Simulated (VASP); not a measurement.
# BaB6 (P4mm) in VASP: single point with PBE

Aim: the single point of BaB6 with PBE.

All numbers are computed with VASP 6.6.1; they aren't measurements. Logs are shortened: lines on timing, memory, paths and dates and some standing lists are left out, and cuts for length are marked.

**1. The cell of the first run**

The structure is tetragonal, space group P4mm (No. 99). The conventional cell has a = 4.258 Å, b = 4.258 Å, c = 4.121 Å, α = 90.00°, β = 90.00°, γ = 90.00°. Ba (site symmetry 4mm) has 4 B at 2.23 Å within 3.0 Å. Within 1.8 Å of B (site symmetry m) lie 4 B at 1.32 to 1.74 Å. Within 2.1 Å of B (site symmetry 4mm) lie 5 B at 1.55 to 1.74 Å. Within 1.9 Å of B (site symmetry 4mm) lie 5 B at 1.44 to 1.55 Å.

**2. Single point, PBE**

Contents of INCAR:

```
PREC = Accurate
ENCUT = 520
EDIFF = 1E-7
ISMEAR = 0
SIGMA = 0.1
LREAL = False
LASPH = True
NELM = 100
ALGO = Normal
ISIF = 2
LWAVE = False
LCHARG = False
GGA = PE
NBANDS = 23
```

Contents of KPOINTS:

```
regular mesh
0
Gamma
  4 4 4
```

Contents of POSCAR:

```
BaB6
1.0
    4.2575156100      0.0000000000      0.0000000000
    0.0000000000      4.2575156100      0.0000000000
    0.0000000000      0.0000000000      4.1213901600
Ba B
1 6
Direct
    0.5000000000      0.5000000000      0.4275622700
    0.1548351300      0.1548351300      0.6260534400
    0.8451648700      0.8451648700      0.6260534400
    0.8451648700      0.1548351300      0.6260534400
    0.1548351300      0.8451648700      0.6260534400
    0.0000000000      0.0000000000      0.9829061100
    0.0000000000      0.0000000000      0.3589152700
```

Potentials or basis: VASP PAW PBE potentials, release 64 (Ba_sv, B).

Started as:

```bash
$ cat potpaw_PBE.64/Ba_sv/POTCAR potpaw_PBE.64/B/POTCAR > POTCAR
$ mpirun -np 1 vasp_std > vasp.out
```

OUTCAR:

```text
PREC = Accurate
   ENCUT = 520
   EDIFF = 1E-7
   ISMEAR = 0
   LREAL = False
   LASPH = True
   NELM = 100
   ISIF = 2
   GGA = PE

 ion  position               nearest neighbor table
   1  0.500  0.500  0.428-   2 2.23   3 2.23   4 2.23   5 2.23   7 3.02   7 3.02   7 3.02   7 3.02
                             2 3.26   3 3.26   5 3.26   5 3.26   3 3.26   4 3.26   2 3.26   4 3.26
   2  0.155  0.155  0.626-   4 1.32   5 1.32   7 1.44   6 1.74   3 1.86   1 2.23   1 3.26   1 3.26

   3  0.845  0.845  0.626-   4 1.32   5 1.32   7 1.44   6 1.74   2 1.86   1 2.23   1 3.26   1 3.26

   4  0.845  0.155  0.626-   2 1.32   3 1.32   7 1.44   6 1.74   5 1.86   1 2.23   1 3.26   1 3.26

   5  0.155  0.845  0.626-   2 1.32   3 1.32   7 1.44   6 1.74   4 1.86   1 2.23   1 3.26   1 3.26

   6  0.000  0.000  0.983-   7 1.55   3 1.74   4 1.74   5 1.74   2 1.74
   7  0.000  0.000  0.359-   2 1.44   3 1.44   4 1.44   5 1.44   6 1.55   1 3.02   1 3.02   1 3.02
                             1 3.02

  LATTYP: Found a simple tetragonal cell.
 ALAT       =     4.2575156100
 C/A-ratio  =     0.9680270227

  Lattice vectors:

 A1 = (   4.2575156100,   0.0000000000,   0.0000000000)
 A2 = (   0.0000000000,   4.2575156100,   0.0000000000)
 A3 = (   0.0000000000,   0.0000000000,   4.1213901600)

Analysis of symmetry for initial positions (statically):
=====================================================================
 Subroutine PRICEL returns:
 Original cell was already a primitive cell.

 Routine SETGRP: Setting up the symmetry group for a
 simple tetragonal supercell.

 Subroutine GETGRP returns: Found  8 space group operations
 (whereof  8 operations were pure point group operations)
 out of a pool of 16 trial point group operations.

The static configuration has the point symmetry C_4v.

Analysis of symmetry for dynamics (positions and initial velocities):
=====================================================================
 Subroutine PRICEL returns:
 Original cell was already a primitive cell.

 Routine SETGRP: Setting up the symmetry group for a
 simple tetragonal supercell.

 Subroutine GETGRP returns: Found  8 space group operations
 (whereof  8 operations were pure point group operations)
 out of a pool of 16 trial point group operations.

The dynamic configuration has the point symmetry C_4v.

 Subroutine INISYM returns: Found  8 space group operations
 (whereof  8 operations are pure point group operations),
 and found     1 'primitive' translations

----------------------------------------------------------------------------------------

                                     Primitive cell

  volume of cell :      74.7061

  direct lattice vectors                    reciprocal lattice vectors
     4.257515610  0.000000000  0.000000000     0.234878763  0.000000000  0.000000000
     0.000000000  4.257515610  0.000000000     0.000000000  0.234878763  0.000000000
     0.000000000  0.000000000  4.121390160     0.000000000  0.000000000  0.242636577

  length of vectors
     4.257515610  4.257515610  4.121390160     0.234878763  0.234878763  0.242636577

  position of ions in fractional coordinates (direct lattice)
     0.500000000  0.500000000  0.427562270
     0.154835130  0.154835130  0.626053440
     0.845164870  0.845164870  0.626053440
     0.845164870  0.154835130  0.626053440
     0.154835130  0.845164870  0.626053440
     0.000000000  0.000000000  0.982906110
     0.000000000  0.000000000  0.358915270

  ion indices of the primitive-cell ions
   primitive index   ion index
                 1           1
                 2           2
                 3           3
                 4           4
                 5           5
                 6           6
                 7           7

----------------------------------------------------------------------------------------

 KPOINTS: regular mesh

Automatic generation of k-mesh.
 Grid dimensions read from file:
 generate k-points for:    4    4    4

 Generating k-lattice:

  Cartesian coordinates                     Fractional coordinates (reciprocal lattice)
     0.058719691  0.000000000  0.000000000     0.250000000  0.000000000  0.000000000
     0.000000000  0.058719691  0.000000000     0.000000000  0.250000000  0.000000000
     0.000000000  0.000000000  0.060659144     0.000000000  0.000000000  0.250000000

  Length of vectors
     0.058719691  0.058719691  0.060659144

  Shift w.r.t. Gamma in fractional coordinates (k-lattice)
     0.000000000  0.000000000  0.000000000

 Subroutine IBZKPT returns following result:
 ===========================================

 Found     18 irreducible k-points:

 Following reciprocal coordinates:
            Coordinates               Weight
  0.000000  0.000000  0.000000      1.000000
  0.250000  0.000000  0.000000      4.000000
  0.500000  0.000000  0.000000      2.000000
  0.250000  0.250000  0.000000      4.000000
  0.500000  0.250000  0.000000      4.000000
  0.500000  0.500000  0.000000      1.000000
[... 10 lines left out ...]
  0.500000  0.250000  0.500000      4.000000
  0.500000  0.500000  0.500000      1.000000
   k-points           NKPTS =     18   k-points in BZ     NKDIM =     18   number of bands    NBANDS=     23
   number of dos      NEDOS =    301   number of ions     NIONS =      7
   total plane-waves  NPLWV =  32768
   dimension x,y,z NGX =    32 NGY =   32 NGZ =   32
   dimension x,y,z NGXF=    64 NGYF=   64 NGZF=   64
   ions per type =               1   6
   NGX,Y,Z   is equivalent  to a cutoff of  12.50, 12.50, 12.91 a.u.
   NGXF,Y,Z  is equivalent  to a cutoff of  24.99, 24.99, 25.82 a.u.
 SYSTEM =  unknown system
   PREC   = accura    normal or accurate (medium, high low for compatibility)
   ISTART =      0    job   : 0-new  1-cont  2-samecut
   ICHARG =      2    charge: 1-file 2-atom 10-const
   ISPIN  =      1    spin polarized calculation?
   LNONCOLLINEAR =      F non collinear calculations
   LSORBIT =      F    spin-orbit coupling
   LASPH  =      T    aspherical Exc in radial PAW
   ENCUT  =  520.0 eV  38.22 Ry    6.18 a.u.   7.92  7.92  7.66*2*pi/ulx,y,z
   NELM   =    100;   NELMIN=  2; NELMDL= -5     # of ELM steps
   EDIFF  = 0.1E-06   stopping-criterion for ELM
   LREAL  =      F    real-space projection
   EDIFFG = 0.1E-05   stopping-criterion for IOM
   NSW    =      0    number of steps for IOM
   IBRION =     -1    ionic relax: 0-MD 1-quasi-New 2-CG
   NFREE  =      0    steps in history (QN), initial steepest desc. (CG)
   ISIF   =      2    stress and relaxation
   ISYM   =      2    0-nonsym 1-usesym 2-fastsym
   POTIM  = 0.5000    time-step for ionic-motion
   TEBEG  =    0.0;   TEEND  =   0.0 temperature during run
   PSTRESS=    0.0 pullay stress
   NELECT =      28.0000    total number of electrons
   NUPDOWN=      -1.0000    fix difference up-down
   EMIN   =  10.00;   EMAX   =-10.00  energy-range for DOS
   EFERMI =   0.00;   METHOD = LEGACY
   ISMEAR =     0;   SIGMA  =   0.10  broadening in eV -4-tet -1-fermi 0-gaus
   EFERMI_NEDOS =   21; number of points for ismear=-14 and -15
   IALGO  =     38    algorithm
   IMIX   =      4    mixing-type and parameters
     AMIX     =   0.40;   BMIX     =  1.00
     AMIX_MAG =   1.60;   BMIX_MAG =  1.00
  volume/ion in A,a.u.               =      10.67        72.02
  Fermi-wavevector in a.u.,A,eV,Ry     =   1.180344  2.230528 18.955814  1.393213
  Thomas-Fermi vector in A             =   2.316639
   LORBIT       =      0    0 simple, 1 ext, 2 COOP (PROOUT), +10 PAW based schemes
   GGA     = PE    functional components
   LHFCALC =     F    Hartree Fock is set to
   AEXX    =    0.0000 exact exchange contribution
   IVDW    =     0    specifies the selected vdW correction
   LEPSILON=     F    determine dielectric tensor
   LRPA    =     F    only Hartree local field effects (RPA)
 non-spin polarized calculation
 Gauss-broadening in eV      SIGMA  =   0.10
  energy-cutoff  :      520.00
  volume of cell :       74.71
 maximum number of plane-waves:      2040
 NGX is ok and might be reduce to    32
   NGX = 15   NGY = 15   NGZ = 15

 number of electron      28.0000000 magnetization

 Free energy of the ion-electron system (eV)
  ---------------------------------------------------
  ext. energy  EPLUGINS =         0.00000000
  ---------------------------------------------------
  free energy    TOTEN  =       -23.20919521 eV

  energy without entropy =      -23.19261946  energy(sigma->0) =      -23.20090734

 E-fermi :   5.7399     XC(G=0): -10.4047

 val. band max:        5.6460830811   @ k =   0.5000   0.5000   0.2500
 cond. band min:       5.7539113818   @ k =   0.5000   0.2500   0.5000
 fundamental gap:      0.1078283007
 Fermi energy:         5.7398670995

 k-point     1 :       0.0000    0.0000    0.0000
  band No.  band energies     occupation
      1     -22.8037      2.00000
      2     -14.2296      2.00000
      3      -9.0033      2.00000
      4      -9.0033      2.00000
      5      -8.0164      2.00000
      6      -5.4722      2.00000
[... 15 lines left out ...]
     22      12.4989      0.00000
     23      14.0637      0.00000

 k-point     2 :       0.2500    0.0000    0.0000
  band No.  band energies     occupation
      1     -22.7771      2.00000
      2     -14.2863      2.00000
      3      -9.2217      2.00000
      4      -8.8666      2.00000
      5      -7.9796      2.00000
      6      -5.3507      2.00000
[... 15 lines left out ...]
     22      12.3432      0.00000
     23      13.3367      0.00000

 k-point     3 :       0.5000    0.0000    0.0000
  band No.  band energies     occupation
      1     -22.7501      2.00000
      2     -14.3466      2.00000
      3      -9.3942      2.00000
      4      -8.7130      2.00000
      5      -7.9474      2.00000
      6      -5.2301      2.00000
[... 15 lines left out ...]
     22      11.5114      0.00000
     23      12.7721      0.00000

 k-point     4 :       0.2500    0.2500    0.0000
  band No.  band energies     occupation
      1     -22.7516      2.00000
      2     -14.2809      2.00000
      3      -9.4414      2.00000
      4      -9.1051      2.00000
      5      -7.9310      2.00000
      6      -5.3127      2.00000
[... 15 lines left out ...]
     22      12.2697      0.00000
     23      13.6632      0.00000

 k-point     5 :       0.5000    0.2500    0.0000
  band No.  band energies     occupation
      1     -22.7257      2.00000
      2     -14.2792      2.00000
      3      -9.6053      2.00000
      4      -9.3473      2.00000
      5      -7.8744      2.00000
      6      -5.3415      2.00000
[... 15 lines left out ...]
     22      12.7881      0.00000
     23      13.8259      0.00000

 k-point     6 :       0.5000    0.5000    0.0000
  band No.  band energies     occupation
      1     -22.7010      2.00000
      2     -14.2074      2.00000
      3      -9.8167      2.00000
      4      -9.8167      2.00000
      5      -7.8261      2.00000
      6      -5.3489      2.00000
[... 15 lines left out ...]
     22      11.8209      0.00000
     23      14.2586      0.00000

 k-point     7 :       0.0000    0.0000    0.2500
  band No.  band energies     occupation
      1     -22.7828      2.00000
      2     -14.1997      2.00000
      3      -8.9607      2.00000
      4      -8.9607      2.00000
      5      -8.3997      2.00000
      6      -6.0654      2.00000
[... 197 lines left out ...]
     22      12.2245      0.00000
     23      12.6842      0.00000

 k-point    15 :       0.5000    0.0000    0.5000
  band No.  band energies     occupation
      1     -22.7102      2.00000
      2     -14.2610      2.00000
      3      -9.4477      2.00000
      4      -8.6511      2.00000
      5      -8.5285      2.00000
      6      -6.2035      2.00000
[... 15 lines left out ...]
     22      12.1732      0.00000
     23      12.7555      0.00000

 k-point    16 :       0.2500    0.2500    0.5000
  band No.  band energies     occupation
      1     -22.7115      2.00000
      2     -14.2061      2.00000
      3      -9.3270      2.00000
      4      -9.1147      2.00000
      5      -8.5439      2.00000
      6      -6.2776      2.00000
[... 15 lines left out ...]
     22      12.5460      0.00000
     23      12.5987      0.00000

 k-point    17 :       0.5000    0.2500    0.5000
  band No.  band energies     occupation
      1     -22.6866      2.00000
      2     -14.2020      2.00000
      3      -9.5561      2.00000
      4      -9.2417      2.00000
      5      -8.4222      2.00000
      6      -6.4372      2.00000
[... 15 lines left out ...]
     22      12.6986      0.00000
     23      12.8121      0.00000

 k-point    18 :       0.5000    0.5000    0.5000
  band No.  band energies     occupation
      1     -22.6627      2.00000
      2     -14.1397      2.00000
      3      -9.6818      2.00000
      4      -9.6818      2.00000
      5      -8.3458      2.00000
      6      -6.5538      2.00000
[... 15 lines left out ...]
     22      12.5857      0.00000
     23      12.5857      0.00000

------------------------ aborting loop because EDIFF is reached ----------------------------------------

  FORCE on cell =-STRESS in cart. coord.  units (eV):
  Direction    XX          YY          ZZ          XY          YZ          ZX
  --------------------------------------------------------------------------------------
  -------------------------------------------------------------------------------------
  Total       55.6856859     55.6856859     21.4428039      0.0000000      0.0000000      0.0000000
  in kB     1194.2573651   1194.2573651    459.8708997      0.0000000      0.0000000      0.0000000
  external PRESSURE =     949.4618766 kB  Pullay stress =       0.0000000 kB

 VOLUME and BASIS-vectors are now :
 -----------------------------------------------------------------------------
  energy-cutoff  :      520.00
  volume of cell :       74.71
      direct lattice vectors                 reciprocal lattice vectors
     4.257515610  0.000000000  0.000000000     0.234878763  0.000000000  0.000000000
     0.000000000  4.257515610  0.000000000     0.000000000  0.234878763  0.000000000
     0.000000000  0.000000000  4.121390160     0.000000000  0.000000000  0.242636577

 POSITION                                       TOTAL-FORCE (eV/Angst)
 -----------------------------------------------------------------------------------
      2.12876      2.12876      1.76215         0.000000      0.000000     -5.045465
      0.65921      0.65921      2.58021        11.990482     11.990482      5.494227
      3.59830      3.59830      2.58021       -11.990482    -11.990482      5.494227
      3.59830      0.65921      2.58021       -11.990482     11.990482      5.494227
      0.65921      3.59830      2.58021        11.990482    -11.990482      5.494227
      0.00000      0.00000      4.05094         0.000000      0.000000     -4.842606
      0.00000      0.00000      1.47923         0.000000      0.000000    -12.088836
 -----------------------------------------------------------------------------------
    total drift:                                0.000000     -0.000000     -0.000294

  FREE ENERGIE OF THE ION-ELECTRON SYSTEM (eV)
  ---------------------------------------------------
  free  energy   TOTEN  =       -23.2091952081 eV

  energy  without entropy=      -23.1926194626  energy(sigma->0) =      -23.20090734
```

It took 56 s on 1 thread of AMD EPYC 9R45, shared host; peak memory 0.16 GiB.

Results:

```
Free energy            : -23.2092 eV
Pressure               : 94.9 GPa
Largest force          : 17.825 eV/Å
Band gap on the k mesh : zero (band 14 reaches 6.16 eV, above the bottom of band 15 at 5.05 eV)
```

Forces in eV/Å, atoms in the order of the input:
```
Ba    0.000   0.000  -5.045
B    11.990  11.990   5.494
B   -11.990 -11.990   5.494
B   -11.990  11.990   5.494
B    11.990 -11.990   5.494
B     0.000   0.000  -4.843
B     0.000   0.000 -12.089
```

Stress tensor (GPa, compression positive):
```
119.43   0.00   0.00
  0.00 119.43   0.00
  0.00   0.00  45.99
```

Caveat: the k points lie up to 0.38 Å⁻¹ apart; spin-orbit coupling is left out, which moves the levels of the heavy elements; forces of over 1 eV/Å act on the atoms, so gaps and moduli don't describe the material at rest.
